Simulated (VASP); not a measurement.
A 63-atom supercell of SiC (zinc blende) holds C vacancy in charge state +1. It is relaxed twice, with the total moment held at 1 and at 3 μB. Method: PBE GGA, VASP's PBE PAW potentials (set 64) (plane waves; VASP). Numerical set-up: PREC = Normal, LREAL = Auto, ISYM = 0, NELECT = 251.0, EDIFF = 1E-5, 400 eV cut-off, 1×1×1 Γ-centred mesh, Gaussian smearing of 0.050 eV, potentials Si C.

The cell is charged, with a uniform compensating background. The supercell is sampled at Γ alone, which is coarse: total energies, pressure and levels can be off, energies of defects by several tenths of an eV.

Which spin state lies lower, and by how much?

The state with 1 μB lies lower, by 1.53 eV.

The cell is a supercell with a defect, built from SiC (zinc blende).
